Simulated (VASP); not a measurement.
All values below come from PBE GGA with D4 dispersion, VASP's PBE PAW potentials (set 64) (plane waves; VASP).

The input files of a VASP run:

File POSCAR:
```
W
1
   -1.5817529862     1.5817529862     1.5817529862
    1.5817529862    -1.5817529862     1.5817529862
    1.5817529862     1.5817529862    -1.5817529862
W
1
Direct
  0.0000000000   0.0000000000   0.0000000000
```

KPOINTS:
```
k-points along high-symmetry lines
15
Line-mode
Reciprocal
  0.000000   0.000000   0.000000 ! GAMMA
  0.500000  -0.500000   0.500000 ! H

  0.500000  -0.500000   0.500000 ! H
  0.000000   0.000000   0.500000 ! N

  0.000000   0.000000   0.500000 ! N
  0.000000   0.000000   0.000000 ! GAMMA

  0.000000   0.000000   0.000000 ! GAMMA
  0.250000   0.250000   0.250000 ! P

  0.250000   0.250000   0.250000 ! P
  0.500000  -0.500000   0.500000 ! H

  0.250000   0.250000   0.250000 ! P
  0.000000   0.000000   0.500000 ! N
```

### INCAR
```
SYSTEM = W
PREC = Accurate
ENCUT = 520
EDIFF = 1E-7
NELM = 100
ALGO = Normal
LREAL = .FALSE.
LASPH = .TRUE.
ISMEAR = 0
SIGMA = 0.05
GGA = PE
IVDW = 13
LMAXMIX = 6
LWAVE = .FALSE.
LCHARG = .FALSE.
LORBIT = 11
ICHARG = 11
```

POTCAR, in this order: W_sv (PBE.64 set). Program: vasp_std. Read from the step before: CHGCAR.

The resulting files:

### OUTCAR
```
 ion  position               nearest neighbor table
   1  0.000  0.000  0.000-
  LATTYP: Found a body centered cubic cell.
 ALAT       =     3.1635059724
 Subroutine PRICEL returns:
 Original cell was already a primitive cell.
 Subroutine GETGRP returns: Found 48 space group operations
The static configuration has the point symmetry O_h .
The dynamic configuration has the point symmetry O_h .
 Subroutine INISYM returns: Found 48 space group operations
   k-points           NKPTS =     90   k-points in BZ     NKDIM =     90   number of bands    NBANDS=     11
   number of dos      NEDOS =    301   number of ions     NIONS =      1
   total plane-waves  NPLWV =   8000
   dimension x,y,z NGX =    20 NGY =   20 NGZ =   20
   dimension x,y,z NGXF=    40 NGYF=   40 NGZF=   40
   ions per type =               1
   PREC   = accura    normal or accurate (medium, high low for compatibility)
   ISTART =      0    job   : 0-new  1-cont  2-samecut
   ICHARG =     11    charge: 1-file 2-atom 10-const
   ISPIN  =      1    spin polarized calculation?
   LNONCOLLINEAR =      F non collinear calculations
   LSORBIT =      F    spin-orbit coupling
   INIWAV =      1    electr: 0-lowe 1-rand  2-diag
   ENCUT  =  520.0 eV  38.22 Ry    6.18 a.u.   5.09  5.09  5.09*2*pi/ulx,y,z
   NELM   =    100;   NELMIN=  2; NELMDL= -5     # of ELM steps
   EDIFF  = 0.1E-06   stopping-criterion for ELM
   LREAL  =      F    real-space projection
   NLSPLINE    = F    spline interpolate recip. space projectors
   LMAXMIX     =    6 max onsite mixed and CHGCAR
   VOSKOWN=      0    Vosko Wilk Nusair interpolation
   EDIFFG = 0.1E-05   stopping-criterion for IOM
   NSW    =      0    number of steps for IOM
   NBLOCK =      1;   KBLOCK =      1    inner block; outer block
   IBRION =     -1    ionic relax: 0-MD 1-quasi-New 2-CG
   NFREE  =      0    steps in history (QN), initial steepest desc. (CG)
   ISIF   =      2    stress and relaxation
   ISYM   =      2    0-nonsym 1-usesym 2-fastsym
   TEIN   =    0.0    initial temperature
   TEBEG  =    0.0;   TEEND  =   0.0 temperature during run
   SMASS  =  -3.00    Nose mass-parameter (am)
...
```

### OSZICAR
```
       N       E                     dE             d eps       ncg     rms          rms(c)
DAV:   1     0.778358227524E+02    0.77836E+02   -0.80566E+03  1988   0.147E+03
DAV:   2    -0.117865677656E+02   -0.89622E+02   -0.86273E+02  2139   0.335E+02
DAV:   3    -0.133673653314E+02   -0.15808E+01   -0.15616E+01  2209   0.429E+01
DAV:   4    -0.133764875057E+02   -0.91222E-02   -0.91192E-02  2162   0.350E+00
DAV:   5    -0.133765656189E+02   -0.78113E-04   -0.78113E-04  2199   0.332E-01
DAV:   6    -0.133765670800E+02   -0.14611E-05   -0.14609E-05  2204   0.437E-02
DAV:   7    -0.133765671143E+02   -0.34233E-07   -0.34073E-07  2203   0.594E-03
   1 F= -.14099439E+02 E0= -.14099020E+02  d E =-.837780E-03
```

OUTCAR:
```
 val. band max:       11.6955357320   @ k =   0.0536   0.0536   0.4464

 cond. band min:      11.8612766151   @ k =   0.0357  -0.0357   0.5000



 k-point     1 :       0.0000    0.0000    0.0000
  band No.  band energies     occupation
      1     -62.7269      2.00000
      2     -26.2859      2.00000
      3     -26.2859      2.00000
      4     -26.2859      2.00000
      5       1.8191      2.00000
      6      10.2284      2.00000
      7      10.2284      2.00000
      8      10.2284      2.00000
      9      13.7252      0.00000
     10      13.7252      0.00000
     11      25.9847      0.00000

 k-point     2 :       0.0357   -0.0357    0.0357
  band No.  band energies     occupation
      1     -62.7236      2.00000
      2     -26.3102      2.00000
      3     -26.2969      2.00000
      4     -26.2969      2.00000
      5       1.9437      2.00000
      6      10.2147      2.00000
      7      10.2147      2.00000
      8      10.2853      2.00000
      9      13.5295      0.00000
     10      13.7912      0.00000
     11      26.1964      0.00000

 k-point     3 :       0.0714   -0.0714    0.0714
  band No.  band energies     occupation
      1     -62.7137      2.00000
      2     -26.3795      2.00000
      3     -26.3292      2.00000
      4     -26.3292      2.00000
      5       2.3092      2.00000
      6      10.1849      2.00000
      7      10.1849      2.00000
      8      10.4552      2.00000
      9      12.9918      0.00000
     10      13.9808      0.00000
     11      26.8092      0.00000

 k-point     4 :       0.1071   -0.1071    0.1071
  band No.  band energies     occupation
      1     -62.6981      2.00000
      2     -26.4843      2.00000
      3     -26.3817      2.00000
      4     -26.3817      2.00000
      5       2.8911      2.00000
      6      10.1682      2.00000
      7      10.1682      2.00000
      8      10.7353      2.00000
      9      12.2219      0.00000
     10      14.2660      0.00000
...
```

The density is held fixed in this step, so its total energy and stress have no physical meaning. Unless said otherwise, spin-orbit coupling is left out, though it shifts the bands of the heavy elements here.

The crystal is W in the bcc structure, a metal. The "val. band max" and "cond. band min" in the output are only the filled and empty levels nearest the Fermi level among the sampled k-points, so the space between them is no band gap. It was relaxed first.
